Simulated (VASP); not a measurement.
OSZICAR of a VASP run on GaAs:

File OSZICAR:
```
       N       E                     dE             d eps       ncg     rms          rms(c)
DAV:   1     0.177030454290E+03    0.17703E+03   -0.15567E+04   434   0.104E+03
DAV:   2    -0.351405806629E+02   -0.21217E+03   -0.20319E+03   553   0.173E+02
DAV:   3    -0.502276093751E+02   -0.15087E+02   -0.14922E+02   548   0.486E+01
DAV:   4    -0.505130268079E+02   -0.28542E+00   -0.28390E+00   541   0.709E+00
DAV:   5    -0.505192114174E+02   -0.61846E-02   -0.61816E-02   519   0.948E-01    0.954E+00
DAV:   6    -0.496532827950E+02    0.86593E+00   -0.12228E+00   518   0.371E+00    0.562E+00
DAV:   7    -0.494593173715E+02    0.19397E+00   -0.97041E-01   530   0.339E+00    0.100E+00
DAV:   8    -0.494478132315E+02    0.11504E-01   -0.12000E-01   521   0.125E+00    0.283E-01
DAV:   9    -0.494500217754E+02   -0.22085E-02   -0.72378E-03   511   0.413E-01    0.976E-02
DAV:  10    -0.494500513754E+02   -0.29600E-04   -0.12004E-04   549   0.480E-02    0.470E-02
DAV:  11    -0.494502519302E+02   -0.20055E-03   -0.31693E-04   483   0.822E-02    0.194E-02
DAV:  12    -0.494502526480E+02   -0.71778E-06   -0.20404E-06   336   0.626E-03
   1 F= -.49450253E+02 E0= -.49450253E+02  d E =-.494503E+02
```

### Question
Which electronic solver shows in the log?

### Answer
It is blocked Davidson (ALGO = Normal, or the opening steps of other solvers). The INCAR had ALGO = Normal.

### Question
Can the final energy be trusted as converged?

### Answer
The calculation finished and met its thresholds. It stopped with EDIFF = 1E-5, NELM = 100, NSW = 40 and EDIFFG = -0.03 after 1 ionic step (PBE GGA, plane waves, VASP's PBE PAW potentials (set 64)).

The cell is a supercell, built from GaAs (zinc blende).
